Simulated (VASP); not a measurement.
# A VASP study of LaCrGe3 (r2SCAN + U): structure first, properties next, part 3 of 6

Aim: relax LaCrGe3 with r2SCAN + U, compute its properties on that cell and hold them against experiment. The start is a cell from a database of measured crystal structures.

VASP 6.6.1; r2SCAN, DFT+U (Cr d 5 eV), spin-polarised from a ferromagnetic start; plane waves and PAW (La, Cr_pv, Ge_d).

Still holding for the runs below: The magnetic state follows from one typed start and may not be the lowest. The k-mesh is coarse for a metal. A U on the itinerant d states of such a compound is hard to justify; it moves the bands at the Fermi level and favours large moments.

So far, moment of the cell, from the last line of the log (μB): step 2 (full relaxation (r2SCAN + U)) 6.82. The relaxed cell has a = 6.327, c = 6.180 Å (conventional setting).

## 3. Second relaxation

A relaxation keeps the plane waves of the cell it began with, so it is repeated from the new cell, on a basis made for it.

Contents of INCAR:

```
SYSTEM = LaCrGe3
PREC = Accurate
ENCUT = 410
EDIFF = 1E-06
NELM = 150
ISMEAR = 0
SIGMA = 0.05
LREAL = .FALSE.
ALGO = Normal
METAGGA = R2SCAN
LASPH = .TRUE.
NBANDS = 89
ISPIN = 2
MAGMOM = 0 0 3 3 0 0 0 0 0 0
LDAU = .TRUE.
LDAUTYPE = 2
LDAUL = -1 2 -1
LDAUU = 0 5 0
LDAUJ = 0 0 0
LDAUPRINT = 1
LMAXMIX = 6
AMIX = 0.2
BMIX = 1E-04
AMIX_MAG = 0.8
BMIX_MAG = 1E-04
LORBIT = 11
LWAVE = .FALSE.
LCHARG = .FALSE.
KPAR = 8
IBRION = 2
NSW = 60
ISIF = 3
EDIFFG = -0.01
```

Contents of POSCAR:

```
LaCrGe3
1.0
    6.3266607173      0.0000000000      0.0000000000
   -3.1633303587      5.4790489023      0.0000000000
    0.0000000000      0.0000000000      6.1803468003
La Cr Ge
2 2 6
Direct
    0.3333333333      0.6666666667      0.7500000000
    0.6666666667      0.3333333333      0.2500000000
    0.0000000000      0.0000000000      0.0000000000
    0.0000000000      0.0000000000      0.5000000000
    0.2011036626      0.4022073252      0.2500000000
    0.7988963374      0.2011036626      0.7500000000
    0.5977926748      0.7988963374      0.2500000000
    0.7988963374      0.5977926748      0.7500000000
    0.2011036626      0.7988963374      0.2500000000
    0.4022073252      0.2011036626      0.7500000000
```

Contents of KPOINTS:

```
Automatic mesh
0
Gamma
4 4 4
0 0 0
```

The projector-augmented-wave data sets are La, Cr_pv and Ge_d (PBE family, release 64).

The run is started by

```console
$ mpirun -np 8 vasp_std
```

Log:

```text
[banner, memory and clock lines left out]
running    8 mpi-ranks, on    1 nodes
 distrk:  each k-point on    1 cores,    8 groups
 distr:  one band on    1 cores,    1 groups

 POSCAR found type information on POSCAR LaCrGe
 POSCAR found :  3 types and      10 ions
 [... a notice as in an earlier step ...]

 [... a notice as in an earlier step ...]

 LDA part: xc-table for (None), standard interpolation
 POSCAR, INCAR and KPOINTS ok, starting setup
 FFT: planning ... GRIDC
 FFT: planning ... GRID_SOFT
 FFT: planning ... GRID
 WAVECAR not read
 entering main loop
       N       E                     dE             d eps       ncg     rms          rms(c)
DAV:   1     0.156141848728E+04    0.15614E+04   -0.45634E+04  5089   0.309E+03
DAV:   2     0.273801440072E+03   -0.12876E+04   -0.11679E+04  4280   0.897E+02
DAV:   3    -0.125832152124E+03   -0.39963E+03   -0.37222E+03  4288   0.275E+02
DAV:   4    -0.186468507442E+03   -0.60636E+02   -0.56997E+02  5821   0.105E+02
DAV:   5    -0.191180311168E+03   -0.47118E+01   -0.46291E+01  7000   0.315E+01    0.267E+01
DAV:   6    -0.177571762302E+03    0.13609E+02   -0.11555E+02  6056   0.342E+01    0.340E+01
DAV:   7    -0.167532211703E+03    0.10040E+02   -0.40365E+01  7128   0.247E+01    0.132E+01
DAV:   8    -0.169861681446E+03   -0.23295E+01   -0.76869E+00  7224   0.748E+00    0.112E+01
DAV:   9    -0.171536121097E+03   -0.16744E+01   -0.20599E+00  6096   0.407E+00    0.850E+00
DAV:  10    -0.171946214467E+03   -0.41009E+00   -0.33340E+00  5792   0.458E+00    0.531E+00
DAV:  11    -0.171746032068E+03    0.20018E+00   -0.75592E-01  5687   0.334E+00    0.404E+00
DAV:  12    -0.171935104538E+03   -0.18907E+00   -0.47935E-01  5927   0.253E+00    0.162E+00
DAV:  13    -0.171971354958E+03   -0.36250E-01   -0.14401E-01  6560   0.111E+00    0.115E+00
DAV:  14    -0.171973709177E+03   -0.23542E-02   -0.46318E-02  6037   0.852E-01    0.401E-01
DAV:  15    -0.171974519371E+03   -0.81019E-03   -0.16103E-02  7496   0.356E-01    0.376E-01
DAV:  16    -0.171977378409E+03   -0.28590E-02   -0.36767E-03  6392   0.205E-01    0.207E-01
DAV:  17    -0.171978634336E+03   -0.12559E-02   -0.43752E-03  6648   0.167E-01    0.151E-01
DAV:  18    -0.171978668264E+03   -0.33928E-04   -0.80606E-04  6936   0.958E-02    0.834E-02
DAV:  19    -0.171978449509E+03    0.21876E-03   -0.16919E-04  6440   0.509E-02    0.431E-02
DAV:  20    -0.171978418694E+03    0.30815E-04   -0.19585E-04  6176   0.437E-02    0.278E-02
DAV:  21    -0.171978592948E+03   -0.17425E-03   -0.20451E-04  5688   0.450E-02    0.208E-02
DAV:  22    -0.171978598045E+03   -0.50975E-05   -0.28977E-05  6008   0.177E-02    0.158E-02
DAV:  23    -0.171978558641E+03    0.39404E-04   -0.12240E-05  5496   0.123E-02    0.101E-02
DAV:  24    -0.171978534939E+03    0.23702E-04   -0.53392E-05  5429   0.170E-02    0.952E-03
DAV:  25    -0.171978520743E+03    0.14196E-04   -0.88489E-05  5248   0.268E-02    0.106E-02
DAV:  26    -0.171978498282E+03    0.22461E-04   -0.12873E-05  5552   0.890E-03    0.855E-03
DAV:  27    -0.171978490442E+03    0.78394E-05   -0.12031E-06  4005   0.451E-03    0.605E-03
DAV:  28    -0.171978484499E+03    0.59428E-05   -0.85467E-05  5144   0.197E-02    0.686E-03
DAV:  29    -0.171978482264E+03    0.22351E-05   -0.33152E-05  4528   0.143E-02    0.121E-03
DAV:  30    -0.171978481073E+03    0.11911E-05   -0.17239E-05  4359   0.104E-02    0.601E-03
DAV:  31    -0.171978481531E+03   -0.45803E-06   -0.20142E-05  4327   0.109E-02    0.855E-04
DAV:  32    -0.171978479239E+03    0.22920E-05   -0.14333E-06  3874   0.330E-03    0.108E-03
DAV:  33    -0.171978479029E+03    0.21077E-06   -0.33182E-07  3162   0.196E-03
   1 F= -.17197848E+03 E0= -.17197482E+03  d E =-.171978E+03  mag=     6.8227
 curvature:   0.00 expect dE= 0.000E+00 dE for cont linesearch  0.000E+00
 trial: gam= 0.00000 g(F)=  0.126E-06 g(S)=  0.109E-03 ort = 0.000E+00 (trialstep = 0.100E+01)
 search vector abs. value=  0.109E-03
 bond charge predicted
       N       E                     dE             d eps       ncg     rms          rms(c)
DAV:   1    -0.171980099656E+03   -0.16204E-02   -0.27741E-02  5627   0.128E+00    0.300E-01
DAV:   2    -0.171978945437E+03    0.11542E-02   -0.30109E-03  5888   0.416E-01    0.170E-01
DAV:   3    -0.171978792009E+03    0.15343E-03   -0.53942E-04  6280   0.145E-01    0.115E-01
DAV:   4    -0.171978805200E+03   -0.13191E-04   -0.47747E-04  6368   0.136E-01    0.632E-02
DAV:   5    -0.171978660892E+03    0.14431E-03   -0.19596E-04  5603   0.735E-02    0.279E-02
DAV:   6    -0.171978623985E+03    0.36907E-04   -0.56378E-05  5626   0.525E-02    0.158E-02
DAV:   7    -0.171978606596E+03    0.17388E-04   -0.27529E-05  5433   0.189E-02    0.139E-02
DAV:   8    -0.171978611428E+03   -0.48314E-05   -0.21299E-05  4602   0.169E-02    0.122E-02
DAV:   9    -0.171978606776E+03    0.46515E-05   -0.14372E-05  4364   0.180E-02    0.668E-03
DAV:  10    -0.171978609285E+03   -0.25093E-05   -0.71598E-06  4318   0.106E-02    0.259E-03
DAV:  11    -0.171978607322E+03    0.19631E-05   -0.56961E-07  3238   0.465E-03    0.188E-03
DAV:  12    -0.171978607868E+03   -0.54604E-06   -0.19011E-07  2822   0.295E-03
   2 F= -.17197861E+03 E0= -.17197501E+03  d E =-.128840E-03  mag=     6.8127
 trial-energy change:   -0.000129  1 .order   -0.000069   -0.000109   -0.000028
 step:   1.0595(harm=  1.3388)  dis= 0.00003  next Energy=  -171.978609 (dE=-0.130E-03)
 reached required accuracy - stopping structural energy minimisation
```

It took 14 min on 8 MPI ranks of AMD EPYC 7R43, shared host; peak memory 4.2 GiB; 1.9 h of CPU time.

From OUTCAR (step 3):

```text
  LATTYP: Found a hexagonal cell.
 ALAT       =     6.3266607173
 C/A-ratio  =     0.9768734371

 Found     12 irreducible k-points:

   dimension x,y,z NGX =    42 NGY =   42 NGZ =   42
   dimension x,y,z NGXF=    84 NGYF=   84 NGZF=   84

   ENCUT  =  410.0 eV  30.13 Ry    5.49 a.u.  10.45 10.45 10.20*2*pi/ulx,y,z

   NELECT =     130.0000    total number of electrons

atom =   3  type =  2  l = 2

 onsite density matrix

spin component  1

  0.8043  0.0000  0.0000  0.0560  0.0000
  0.0000  0.8123 -0.0000 -0.0000  0.0560
  0.0000 -0.0000  0.8757  0.0000 -0.0000
  0.0560 -0.0000  0.0000  0.8123 -0.0000
  0.0000  0.0560 -0.0000 -0.0000  0.8043

spin component  2

  0.0345 -0.0000  0.0000 -0.0166 -0.0000
 -0.0000  0.0381  0.0000 -0.0000 -0.0166
  0.0000  0.0000  0.0158 -0.0000 -0.0000
 -0.0166 -0.0000 -0.0000  0.0381  0.0000
 -0.0000 -0.0166 -0.0000  0.0000  0.0345

 occupancies and eigenvectors

  o =  0.0158  v =  0.0000  0.0000  0.0000  0.0000  0.0000 -0.0000  0.0000  1.0000 -0.0000  0.0000      0.0000  0.0000  0.0000  0.0000  0.0000  0.0000  0.0000  0.0000  0.0000  0.0000
  o =  0.0197  v =  0.0000  0.0000  0.0000  0.0000  0.0000  0.4887  0.5038  0.0000  0.4385  0.5614      0.0000  0.0000  0.0000  0.0000  0.0000  0.0000  0.0000  0.0000  0.0000  0.0000
  o =  0.0197  v =  0.0000  0.0000  0.0000  0.0000  0.0000 -0.5614  0.4385 -0.0000 -0.5038  0.4887      0.0000  0.0000  0.0000  0.0000  0.0000  0.0000  0.0000  0.0000  0.0000  0.0000
  o =  0.0530  v =  0.0000  0.0000  0.0000  0.0000  0.0000  0.4389 -0.5610  0.0000 -0.4891  0.5034      0.0000  0.0000  0.0000  0.0000  0.0000  0.0000  0.0000  0.0000  0.0000  0.0000
  o =  0.0530  v =  0.0000  0.0000  0.0000  0.0000  0.0000 -0.5034 -0.4891 -0.0000  0.5610  0.4389      0.0000  0.0000  0.0000  0.0000  0.0000  0.0000  0.0000  0.0000  0.0000  0.0000
  o =  0.7522  v = -0.4809  0.5137  0.0000  0.4478 -0.5517  0.0000  0.0000  0.0000  0.0000  0.0000      0.0000  0.0000  0.0000  0.0000  0.0000  0.0000  0.0000  0.0000  0.0000  0.0000
  o =  0.7522  v =  0.5517  0.4478 -0.0000 -0.5137 -0.4809  0.0000  0.0000  0.0000  0.0000  0.0000      0.0000  0.0000  0.0000  0.0000  0.0000  0.0000  0.0000  0.0000  0.0000  0.0000
  o =  0.8645  v =  0.4478  0.5517 -0.0000  0.4809  0.5137  0.0000  0.0000  0.0000  0.0000  0.0000      0.0000  0.0000  0.0000  0.0000  0.0000  0.0000  0.0000  0.0000  0.0000  0.0000
  o =  0.8645  v = -0.5137  0.4809  0.0000 -0.5517  0.4478  0.0000  0.0000  0.0000  0.0000  0.0000      0.0000  0.0000  0.0000  0.0000  0.0000  0.0000  0.0000  0.0000  0.0000  0.0000
  o =  0.8757  v =  0.0000 -0.0000  1.0000  0.0000 -0.0000  0.0000  0.0000  0.0000  0.0000  0.0000      0.0000  0.0000  0.0000  0.0000  0.0000  0.0000  0.0000  0.0000  0.0000  0.0000

atom =   4  type =  2  l = 2

 onsite density matrix

spin component  1

  0.8043 -0.0000  0.0000 -0.0560  0.0000
 -0.0000  0.8123  0.0000 -0.0000 -0.0560
  0.0000  0.0000  0.8757 -0.0000 -0.0000
 -0.0560 -0.0000 -0.0000  0.8123  0.0000
  0.0000 -0.0560 -0.0000  0.0000  0.8043

spin component  2

  0.0345  0.0000  0.0000  0.0166 -0.0000
  0.0000  0.0381 -0.0000 -0.0000  0.0166
  0.0000 -0.0000  0.0158  0.0000 -0.0000
  0.0166 -0.0000  0.0000  0.0381 -0.0000
 -0.0000  0.0166 -0.0000 -0.0000  0.0345

 occupancies and eigenvectors

  o =  0.0158  v =  0.0000  0.0000  0.0000  0.0000  0.0000 -0.0000 -0.0000  1.0000  0.0000  0.0000      0.0000  0.0000  0.0000  0.0000  0.0000  0.0000  0.0000  0.0000  0.0000  0.0000
  o =  0.0197  v =  0.0000  0.0000  0.0000  0.0000  0.0000 -0.4886  0.5038 -0.0000  0.4384 -0.5615      0.0000  0.0000  0.0000  0.0000  0.0000  0.0000  0.0000  0.0000  0.0000  0.0000
  o =  0.0197  v =  0.0000  0.0000  0.0000  0.0000  0.0000  0.5615  0.4384  0.0000 -0.5038 -0.4886      0.0000  0.0000  0.0000  0.0000  0.0000  0.0000  0.0000  0.0000  0.0000  0.0000
  o =  0.0530  v =  0.0000  0.0000  0.0000  0.0000  0.0000  0.4388  0.5611  0.0000  0.4890  0.5035      0.0000  0.0000  0.0000  0.0000  0.0000  0.0000  0.0000  0.0000  0.0000  0.0000
  o =  0.0530  v =  0.0000  0.0000  0.0000  0.0000  0.0000 -0.5035  0.4890 -0.0000 -0.5611  0.4388      0.0000  0.0000  0.0000  0.0000  0.0000  0.0000  0.0000  0.0000  0.0000  0.0000
  o =  0.7522  v = -0.4809 -0.5136  0.0000 -0.4478 -0.5516  0.0000  0.0000  0.0000  0.0000  0.0000      0.0000  0.0000  0.0000  0.0000  0.0000  0.0000  0.0000  0.0000  0.0000  0.0000
  o =  0.7522  v =  0.5516 -0.4478 -0.0000  0.5136 -0.4809  0.0000  0.0000  0.0000  0.0000  0.0000      0.0000  0.0000  0.0000  0.0000  0.0000  0.0000  0.0000  0.0000  0.0000  0.0000
  o =  0.8645  v =  0.4478 -0.5517 -0.0000 -0.4809  0.5137  0.0000  0.0000  0.0000  0.0000  0.0000      0.0000  0.0000  0.0000  0.0000  0.0000  0.0000  0.0000  0.0000  0.0000  0.0000
  o =  0.8645  v = -0.5137 -0.4809  0.0000  0.5517  0.4478  0.0000  0.0000  0.0000  0.0000  0.0000      0.0000  0.0000  0.0000  0.0000  0.0000  0.0000  0.0000  0.0000  0.0000  0.0000
  o =  0.8757  v =  0.0000  0.0000  1.0000 -0.0000 -0.0000  0.0000  0.0000  0.0000  0.0000  0.0000      0.0000  0.0000  0.0000  0.0000  0.0000  0.0000  0.0000  0.0000  0.0000  0.0000

 E-fermi :   7.4838

 spin component 1
 k-point     1 :       0.0000    0.0000    0.0000
  band No.  band energies     occupation
    ...
     66       6.1025      1.00000
     67       6.1025      1.00000
     68       6.9309      1.00000
     69       7.2722      1.00000
     70       7.2723      1.00000
     71       7.6527      0.00000
     72       7.6528      0.00000
     73       8.9947      0.00000
     74       9.4726      0.00000
     75       9.4730      0.00000
    ...

 k-point     2 :       0.2500    0.0000    0.0000
  band No.  band energies     occupation
    ...
     66       5.5377      1.00000
     67       5.9284      1.00000
     68       7.1792      1.00000
     69       7.4404      0.89033
     70       7.4775      0.57106
     71       8.1730      0.00000
     72       8.2334      0.00000
     73       8.6968      0.00000
     74       9.1867      0.00000
     75       9.5821      0.00000
    ...

 k-point     3 :       0.5000    0.0000    0.0000
  band No.  band energies     occupation
    ...
     63       5.0014      1.00000
     64       5.0653      1.00000
     65       5.0944      1.00000
     66       5.8948      1.00000
     67       5.9163      1.00000
     68       7.5072      0.25386
     69       7.5545      0.02281
     70       7.8245      0.00000
     71       8.5787      0.00000
     72       8.7834      0.00000
    ...

 k-point     4 :       0.2500    0.2500    0.0000
  band No.  band energies     occupation
    ...
     64       5.1866      1.00000
     65       5.5780      1.00000
     66       5.7268      1.00000
     67       5.9385      1.00000
     68       7.1229      1.00000
     69       7.8499      0.00000
     70       7.9992      0.00000
     71       8.1935      0.00000
     72       8.3679      0.00000
     73       8.4446      0.00000
    ...

  Total        0.0218509      0.0218509     -0.0471794     -0.0000000     -0.0000000      0.0000000
  in kB        0.1635679      0.1635679     -0.3531687     -0.0000000     -0.0000000      0.0000000
  external PRESSURE =      -0.0086776 kB  Pullay stress =       0.0000000 kB

  energy-cutoff  :      410.00
  volume of cell :      214.03
      direct lattice vectors                 reciprocal lattice vectors
     6.325893849  0.000000000 -0.000000000     0.158080427  0.091267777  0.000000000
    -3.162946924  5.478384775  0.000000000    -0.000000000  0.182535554  0.000000000
     0.000000000  0.000000000  6.175986910     0.000000000  0.000000000  0.161917442

 POSITION                                       TOTAL-FORCE (eV/Angst)
 -----------------------------------------------------------------------------------
     -0.00000      3.65226      4.63199        -0.000000      0.000000      0.000000
      3.16295      1.82613      1.54400        -0.000000      0.000000     -0.000000
      0.00000      0.00000     -0.00000        -0.000000      0.000000     -0.000000
      0.00000      0.00000      3.08799        -0.000000      0.000000     -0.000000
     -0.00000      2.20348      1.54400         0.000000     -0.001621      0.000000
      4.41763      1.10174      4.63199         0.001404     -0.000811     -0.000000
      1.25468      4.37665      1.54400         0.001404      0.000811     -0.000000
      3.16295      3.27491      4.63199        -0.000000      0.001621     -0.000000
     -1.25468      4.37665      1.54400        -0.001404      0.000811      0.000000
      1.90827      1.10174      4.63199        -0.001404     -0.000811      0.000000
 -----------------------------------------------------------------------------------
    total drift:                               -0.000000      0.000000      0.000000

  FREE ENERGIE OF THE ION-ELECTRON SYSTEM (eV)
  ---------------------------------------------------
  free  energy   TOTEN  =      -171.9786078685 eV

  energy  without entropy=     -171.9714105890  energy(sigma->0) =     -171.97500923

 total charge
# of ion       s       p       d       f       tot
--------------------------------------------------
    1        1.979   5.667   0.669   0.159   8.475
    2        1.979   5.667   0.669   0.159   8.475
    3        0.265   6.183   4.247   0.000  10.695
    4        0.265   6.183   4.247   0.000  10.695
    5        1.140   1.249  10.010   0.000  12.399
    6        1.140   1.249  10.010   0.000  12.399
    7        1.140   1.249  10.010   0.000  12.399
    8        1.140   1.249  10.010   0.000  12.399
    9        1.140   1.249  10.010   0.000  12.399
   10        1.140   1.249  10.010   0.000  12.399
--------------------------------------------------
tot         11.329  31.196  69.891   0.318 112.734

 magnetization (x)
# of ion       s       p       d       f       tot
--------------------------------------------------
    1       -0.004  -0.007  -0.090  -0.037  -0.137
    2       -0.004  -0.007  -0.090  -0.037  -0.137
    3        0.046   0.042   3.933   0.000   4.020
    4        0.046   0.042   3.933   0.000   4.020
    5       -0.016  -0.108   0.007   0.000  -0.117
    6       -0.016  -0.108   0.007   0.000  -0.117
    7       -0.016  -0.108   0.007   0.000  -0.117
    8       -0.016  -0.108   0.007   0.000  -0.117
    9       -0.016  -0.108   0.007   0.000  -0.117
   10       -0.016  -0.108   0.007   0.000  -0.117
--------------------------------------------------
tot         -0.014  -0.578   7.730  -0.073   7.065

[... 5 parts as in an earlier step ...]

[... 10 further parts left out ...]
```

CONTCAR:

```
LaCrGe3
   1.00000000000000
     6.3258938486426564    0.0000000000000070   -0.0000000000000000
    -3.1629469243713162    5.4783847745613734    0.0000000000000000
     0.0000000000000000    0.0000000000000000    6.1759869103146583
  La              Cr              Ge
     2     2     6
Direct
     0.3333333332999970    0.6666666667000030    0.7500000000000000
     0.6666666667000030    0.3333333332999970    0.2500000000000000
     0.0000000000000000    0.0000000000000000    0.0000000000000000
     0.0000000000000000    0.0000000000000000    0.5000000000000000
     0.2011065696321154    0.4022131392642380    0.2500000000000000
     0.7988934303678845    0.2011065696321154    0.7500000000000000
     0.5977868607357620    0.7988934303678845    0.2500000000000000
     0.7988934303678845    0.5977868607357620    0.7500000000000000
     0.2011065696321154    0.7988934303678845    0.2500000000000000
     0.4022131392642380    0.2011065696321154    0.7500000000000000
```

Little changed from the start: no atom moved by 0.005 Å and no cell edge by 0.1 %.

Numbers from this step:

```yaml
free_energy_toten: -171.9786 eV
energy_at_zero_smearing: -171.9750 eV
fermi_energy: 7.484 eV
pressure: -8.68e-4 GPa
moment_of_the_cell_from_the_last_line_of_the_log: 6.813 μB
scf_cycles_over_all_ionic_steps: 45
```

It ends with a largest force of 0.002 eV/Å and a pressure of 0.00 GPa. The volume moved by only 0.09 %, so the volume is settled.

[end of part 3 of 6]

[Lines on the potential files, build, host, timing and source positions are cut from VASP's logs without a mark.]

[Logs are printed without paths, hosts, clocks, repeated set-up lines and the standing remarks that a program may print on its own settings, such as how far it seeks lower states.]

[Hosts, paths, dates, database ids (printed as entryN), source tags and the programs' standing remarks are cut or masked in the printed files.]

[A measured line is paired with the nearest computed mode of its activity, which favours agreement.]

[In band tables of VASP the shares of atoms and orbitals are scaled to a sum of 1 inside the atoms' spheres.]
